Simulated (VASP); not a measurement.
# Al4Ag (Im-3m) in VASP: reference runs

Aim: a first look at Al4Ag with PBE, on the cell as given.

All numbers are computed with VASP 6.6.1; they aren't measurements. Logs are shortened: lines on timing, memory, paths and dates and some standing lists are left out, and cuts for length are marked.

## Step 1: Starting point

Symmetry: Im-3m, No. 229, cubic system. Conventional cell: a = 5.414 Å, b = 5.414 Å, c = 5.414 Å, α = 90.00°, β = 90.00°, γ = 90.00°. Around Al (site symmetry -3m) lie 2 Ag at 2.34 Å. Ag (site symmetry m-3m) has 8 Al at 2.34 Å as nearest neighbours.

The cell was built by a generator and needn't be a form met in nature.

## Step 2: Single point, PBE

INCAR

```
SYSTEM = Al4Ag
PREC = Accurate
ENCUT = 520
EDIFF = 1E-7
ISMEAR = -1
SIGMA = 0.05
LREAL = .False.
LASPH = .True.
NELM = 100
ALGO = Normal
ISIF = 2
LWAVE = .False.
LCHARG = .True.
GGA = PE
LELF = .True.
LVHAR = .True.
NBANDS = 20
```

KPOINTS

```
regular mesh
0
Gamma
  7 7 7
  0 0 0
```

POSCAR

```
Al4Ag
1.0
   -2.7071985100      2.7071985100      2.7071985100
    2.7071985100     -2.7071985100      2.7071985100
    2.7071985100      2.7071985100     -2.7071985100
Al Ag
4 1
Direct
    0.0000000000      0.0000000000      0.5000000000
    0.5000000000      0.0000000000      0.0000000000
    0.5000000000      0.5000000000      0.5000000000
    0.0000000000      0.5000000000      0.0000000000
    0.0000000000      0.0000000000      0.0000000000
```

Potentials or basis: VASP PAW PBE potentials, release 64 (Al, Ag).

Started as:

```sh
$ cat potpaw_PBE.64/Al/POTCAR potpaw_PBE.64/Ag/POTCAR > POTCAR
$ mpirun -np 1 vasp_std > vasp.out
```

OUTCAR:

```text
SYSTEM = Al4Ag
   PREC = Accurate
   ENCUT = 520
   EDIFF = 1E-7
   ISMEAR = -1
   LREAL = .False.
   LASPH = .True.
   NELM = 100
   ISIF = 2
   GGA = PE

 ion  position               nearest neighbor table
   1  0.000  0.000  0.500-   5 2.34   5 2.34   4 2.71   2 2.71   3 2.71   4 2.71   2 2.71   3 2.71

   2  0.500  0.000  0.000-   5 2.34   5 2.34   4 2.71   1 2.71   3 2.71   3 2.71   1 2.71   4 2.71

   3  0.500  0.500  0.500-   5 2.34   5 2.34   4 2.71   1 2.71   2 2.71   4 2.71   1 2.71   2 2.71

   4  0.000  0.500  0.000-   5 2.34   5 2.34   3 2.71   1 2.71   2 2.71   1 2.71   3 2.71   2 2.71

   5  0.000  0.000  0.000-   1 2.34   2 2.34   3 2.34   4 2.34   1 2.34   4 2.34   2 2.34   3 2.34

  LATTYP: Found a body centered cubic cell.
 ALAT       =     5.4143970200

  Lattice vectors:

 A1 = (  -2.7071985100,   2.7071985100,   2.7071985100)
 A2 = (   2.7071985100,  -2.7071985100,   2.7071985100)
 A3 = (   2.7071985100,   2.7071985100,  -2.7071985100)

Analysis of symmetry for initial positions (statically):
=====================================================================
 Subroutine PRICEL returns:
 Original cell was already a primitive cell.

 Routine SETGRP: Setting up the symmetry group for a
 body centered cubic supercell.

 Subroutine GETGRP returns: Found 48 space group operations
 (whereof 48 operations were pure point group operations)
 out of a pool of 48 trial point group operations.

The static configuration has the point symmetry O_h .

Analysis of symmetry for dynamics (positions and initial velocities):
=====================================================================
 Subroutine PRICEL returns:
 Original cell was already a primitive cell.

 Routine SETGRP: Setting up the symmetry group for a
 body centered cubic supercell.

 Subroutine GETGRP returns: Found 48 space group operations
 (whereof 48 operations were pure point group operations)
 out of a pool of 48 trial point group operations.

The dynamic configuration has the point symmetry O_h .

 Subroutine INISYM returns: Found 48 space group operations
 (whereof 48 operations are pure point group operations),
 and found     1 'primitive' translations

----------------------------------------------------------------------------------------

                                     Primitive cell

  volume of cell :      79.3634

  direct lattice vectors                    reciprocal lattice vectors
    -2.707198510  2.707198510  2.707198510     0.000000000  0.184692773  0.184692773
     2.707198510 -2.707198510  2.707198510     0.184692773  0.000000000  0.184692773
     2.707198510  2.707198510 -2.707198510     0.184692773  0.184692773  0.000000000

  length of vectors
     4.689005365  4.689005365  4.689005365     0.261195025  0.261195025  0.261195025

  position of ions in fractional coordinates (direct lattice)
     0.000000000  0.000000000  0.500000000
     0.500000000  0.000000000  0.000000000
     0.500000000  0.500000000  0.500000000
     0.000000000  0.500000000  0.000000000
     0.000000000  0.000000000  0.000000000

  ion indices of the primitive-cell ions
   primitive index   ion index
                 1           1
                 2           2
                 3           3
                 4           4
                 5           5

----------------------------------------------------------------------------------------

 KPOINTS: regular mesh

Automatic generation of k-mesh.
 Grid dimensions read from file:
 generate k-points for:    7    7    7

 Generating k-lattice:

  Cartesian coordinates                     Fractional coordinates (reciprocal lattice)
     0.000000000  0.026384682  0.026384682     0.142857143  0.000000000  0.000000000
     0.026384682  0.000000000  0.026384682     0.000000000  0.142857143  0.000000000
     0.026384682  0.026384682  0.000000000     0.000000000  0.000000000  0.142857143

  Length of vectors
     0.037313575  0.037313575  0.037313575

  Shift w.r.t. Gamma in fractional coordinates (k-lattice)
     0.000000000  0.000000000  0.000000000

 Subroutine IBZKPT returns following result:
 ===========================================

 Found     20 irreducible k-points:

 Following reciprocal coordinates:
            Coordinates               Weight
  0.000000  0.000000  0.000000      1.000000
  0.142857  0.000000  0.000000     12.000000
  0.285714  0.000000  0.000000     12.000000
  0.428571  0.000000  0.000000     12.000000
  0.142857  0.142857  0.000000     24.000000
  0.285714  0.142857 -0.000000     48.000000
[... 12 lines left out ...]
 -0.428571 -0.428571  0.285714      8.000000
 -0.428571  0.428571  0.428571      6.000000
   k-points           NKPTS =     20   k-points in BZ     NKDIM =     20   number of bands    NBANDS=     20
   number of dos      NEDOS =    301   number of ions     NIONS =      5
   total plane-waves  NPLWV =  46656
   dimension x,y,z NGX =    36 NGY =   36 NGZ =   36
   dimension x,y,z NGXF=    72 NGYF=   72 NGZF=   72
   ions per type =               4   1
   NGX,Y,Z   is equivalent  to a cutoff of  12.76, 12.76, 12.76 a.u.
   NGXF,Y,Z  is equivalent  to a cutoff of  25.53, 25.53, 25.53 a.u.
 SYSTEM =  Al4Ag
   PREC   = accura    normal or accurate (medium, high low for compatibility)
   ISTART =      0    job   : 0-new  1-cont  2-samecut
   ICHARG =      2    charge: 1-file 2-atom 10-const
   ISPIN  =      1    spin polarized calculation?
   LNONCOLLINEAR =      F non collinear calculations
   LSORBIT =      F    spin-orbit coupling
   LASPH  =      T    aspherical Exc in radial PAW
   ENCUT  =  520.0 eV  38.22 Ry    6.18 a.u.   8.72  8.72  8.72*2*pi/ulx,y,z
   NELM   =    100;   NELMIN=  2; NELMDL= -5     # of ELM steps
   EDIFF  = 0.1E-06   stopping-criterion for ELM
   LREAL  =      F    real-space projection
   EDIFFG = 0.1E-05   stopping-criterion for IOM
   NSW    =      0    number of steps for IOM
   IBRION =     -1    ionic relax: 0-MD 1-quasi-New 2-CG
   NFREE  =      0    steps in history (QN), initial steepest desc. (CG)
   ISIF   =      2    stress and relaxation
   ISYM   =      2    0-nonsym 1-usesym 2-fastsym
   POTIM  = 0.5000    time-step for ionic-motion
   TEBEG  =    0.0;   TEEND  =   0.0 temperature during run
   PSTRESS=    0.0 pullay stress
   NELECT =      23.0000    total number of electrons
   NUPDOWN=      -1.0000    fix difference up-down
   EMIN   =  10.00;   EMAX   =-10.00  energy-range for DOS
   EFERMI =   0.00;   METHOD = LEGACY
   ISMEAR =    -1;   SIGMA  =   0.05  broadening in eV -4-tet -1-fermi 0-gaus
   EFERMI_NEDOS =   21; number of points for ismear=-14 and -15
   IALGO  =     38    algorithm
   IMIX   =      4    mixing-type and parameters
     AMIX     =   0.40;   BMIX     =  1.00
     AMIX_MAG =   1.60;   BMIX_MAG =  1.00
  volume/ion in A,a.u.               =      15.87       107.11
  Fermi-wavevector in a.u.,A,eV,Ry     =   1.083371  2.047275 15.969069  1.173693
  Thomas-Fermi vector in A             =   2.219436
   LORBIT       =      0    0 simple, 1 ext, 2 COOP (PROOUT), +10 PAW based schemes
   GGA     = PE    functional components
   LHFCALC =     F    Hartree Fock is set to
   AEXX    =    0.0000 exact exchange contribution
   IVDW    =     0    specifies the selected vdW correction
   LEPSILON=     F    determine dielectric tensor
   LRPA    =     F    only Hartree local field effects (RPA)
 non-spin polarized calculation
  energy-cutoff  :      520.00
  volume of cell :       79.36
 maximum number of plane-waves:      2146
   NGX = 17   NGY = 17   NGZ = 17

 number of electron      23.0000005 magnetization

 Free energy of the ion-electron system (eV)
  ---------------------------------------------------
  ext. energy  EPLUGINS =         0.00000000
  ---------------------------------------------------
  free energy    TOTEN  =       -14.03145663 eV

  energy without entropy =      -14.01319998  energy(sigma->0) =      -14.02232830

 E-fermi :   8.7836     XC(G=0): -10.6613

 val. band max:        8.7661824983   @ k =  -0.2857   0.4286   0.1429
 cond. band min:       8.8208636552   @ k =   0.4286   0.0000   0.0000
 fundamental gap:      0.0546811570
 Fermi energy:         8.7835744374

 k-point     1 :       0.0000    0.0000    0.0000
  band No.  band energies     occupation
      1      -2.4525      2.00000
      2       0.0510      2.00000
      3       0.0510      2.00000
      4       0.0510      2.00000
      5       0.9002      2.00000
      6       0.9002      2.00000
[... 12 lines left out ...]
     19      16.7209      0.00000
     20      16.7209      0.00000

 k-point     2 :       0.1429    0.0000    0.0000
  band No.  band energies     occupation
      1      -2.2466      2.00000
      2       0.0243      2.00000
      3       0.0510      2.00000
      4       0.1110      2.00000
      5       0.8757      2.00000
      6       0.8958      2.00000
[... 12 lines left out ...]
     19      14.5631      0.00000
     20      15.2729      0.00000

 k-point     3 :       0.2857    0.0000    0.0000
  band No.  band energies     occupation
      1      -1.6569      2.00000
      2      -0.0346      2.00000
      3       0.0647      2.00000
      4       0.2588      2.00000
      5       0.8296      2.00000
      6       0.8878      2.00000
[... 12 lines left out ...]
     19      13.6594      0.00000
     20      14.7360      0.00000

 k-point     4 :       0.4286    0.0000    0.0000
  band No.  band energies     occupation
      1      -0.9011      2.00000
      2      -0.0810      2.00000
      3       0.2609      2.00000
      4       0.3941      2.00000
      5       0.7995      2.00000
      6       0.8833      2.00000
[... 337 lines left out ...]
 k-point    19 :      -0.4286   -0.4286    0.2857
  band No.  band energies     occupation
      1       0.1033      2.00000
      2       0.3048      2.00000
      3       0.3048      2.00000
      4       0.5216      2.00000
      5       0.5216      2.00000
      6       0.9425      2.00000
[... 12 lines left out ...]
     19      16.5072      0.00000
     20      16.8292      0.00000

 k-point    20 :      -0.4286    0.4286    0.4286
  band No.  band energies     occupation
      1       0.3377      2.00000
      2       0.3377      2.00000
      3       0.3688      2.00000
      4       0.4215      2.00000
      5       0.4771      2.00000
      6       1.1075      2.00000
[... 12 lines left out ...]
     19      17.2266      0.00000
     20      17.2266      0.00000

------------------------ aborting loop because EDIFF is reached ----------------------------------------

  FORCE on cell =-STRESS in cart. coord.  units (eV):
  Direction    XX          YY          ZZ          XY          YZ          ZX
  --------------------------------------------------------------------------------------
  -------------------------------------------------------------------------------------
  Total       16.3122789     16.3122789     16.3122789      0.0000000     -0.0000000     -0.0000000
  in kB      329.3100032    329.3100032    329.3100032      0.0000000     -0.0000000     -0.0000000
  external PRESSURE =     329.3100032 kB  Pullay stress =       0.0000000 kB

 VOLUME and BASIS-vectors are now :
 -----------------------------------------------------------------------------
  energy-cutoff  :      520.00
  volume of cell :       79.36
      direct lattice vectors                 reciprocal lattice vectors
    -2.707198510  2.707198510  2.707198510     0.000000000  0.184692773  0.184692773
     2.707198510 -2.707198510  2.707198510     0.184692773  0.000000000  0.184692773
     2.707198510  2.707198510 -2.707198510     0.184692773  0.184692773  0.000000000

 POSITION                                       TOTAL-FORCE (eV/Angst)
 -----------------------------------------------------------------------------------
      1.35360      1.35360     -1.35360         0.000000      0.000000     -0.000000
     -1.35360      1.35360      1.35360         0.000000      0.000000      0.000000
      1.35360      1.35360      1.35360         0.000000      0.000000     -0.000000
      1.35360     -1.35360      1.35360        -0.000000     -0.000000      0.000000
      0.00000      0.00000      0.00000        -0.000000      0.000000     -0.000000
 -----------------------------------------------------------------------------------
    total drift:                               -0.000000     -0.000000     -0.000000

  FREE ENERGIE OF THE ION-ELECTRON SYSTEM (eV)
  ---------------------------------------------------
  free  energy   TOTEN  =       -14.0314566270 eV

  energy  without entropy=      -14.0131999799  energy(sigma->0) =      -14.02232830
```

Run time: 25 s. Hardware: 1 thread of Intel Xeon Platinum 8488C (Sapphire Rapids), shared host; peak memory 0.2 GiB.

Results:

```yaml
Free_energy: -14.0315 eV
Pressure: 32.9 GPa
Band_gap_on_the_k_mesh: none (metal or under the smearing width)
```

Caveat: the pressure on the cell as given is tens of GPa.
